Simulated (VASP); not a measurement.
Method: PBE GGA with D4 dispersion, VASP's PBE PAW potentials (set 64) (plane waves; VASP 6.6.1).

A VASP calculation is set up with these files.

KPOINTS:
```
Automatic mesh
0
Gamma
7 7 4
0 0 0
```

**POSCAR**
```
SnS2
1
    1.7969216925    -3.1123599434    -0.0000000000
    1.7969216925     3.1123599434     0.0000000000
    0.0000000000    -0.0000000000     5.6747875163
Sn S
1 2
Direct
  0.0000000000   0.0000000000   0.0000000000
  0.3333330000   0.6666670000   0.2548070585
  0.6666670000   0.3333330000   0.7451929415
```

**INCAR**
```
! general
SYSTEM  = SnS2
PREC    = Accurate
ENCUT   = 520   ! plane-wave cut-off (eV)
LREAL   = .FALSE.   ! projection in real space or not
LASPH   = .TRUE.   ! aspherical one-centre terms

! electronic loop
EDIFF   = 1E-7   ! SCF stop (eV)
NELM    = 100   ! most electronic steps
ALGO    = Normal   ! blocked Davidson
LMAXMIX = 4

! smearing
ISMEAR  = 0   ! Gaussian
SIGMA   = 0.05   ! width (eV)

! functional
GGA     = PE   ! PBE
IVDW    = 13   ! D4

! ions
IBRION  = 2   ! conjugate gradients
NSW     = 30
ISIF    = 4   ! ions and shape, fixed volume
EDIFFG  = -0.01   ! ionic stop

! output
LWAVE   = .FALSE.
LCHARG  = .FALSE.
```

POTCAR, in this order: Sn_d S (PBE.64 set). Program: vasp_std.

Problem. What does the run give for the energy per atom (σ→0), dispersion energy?

Solution. 
The energy per atom (σ→0) comes out as -4.733 eV/atom and the dispersion energy comes out as -1.145 eV.

**OSZICAR**
```
...
       N       E                     dE             d eps       ncg     rms          rms(c)
DAV:   1    -0.130530324060E+02   -0.30385E-03   -0.11938E-02   961   0.796E-01    0.100E-01
DAV:   2    -0.130528978430E+02    0.13456E-03   -0.79471E-04  1185   0.349E-01    0.526E-02
DAV:   3    -0.130528385547E+02    0.59288E-04   -0.10749E-04  1319   0.123E-01    0.274E-02
DAV:   4    -0.130528279420E+02    0.10613E-04   -0.22543E-05  1333   0.633E-02    0.767E-03
DAV:   5    -0.130528275505E+02    0.39150E-06   -0.42220E-06  1468   0.223E-02    0.308E-03
DAV:   6    -0.130528275315E+02    0.18995E-07   -0.67927E-07  1020   0.758E-03
   6 F= -.14198080E+02 E0= -.14198080E+02  d E =-.931247E-02
```

The compound is SnS2 in the 1T layered structure. This cell is one point of a volume scan, at 0.94 of the reference volume. Symmetry was kept, so distortions that lower it aren't found.
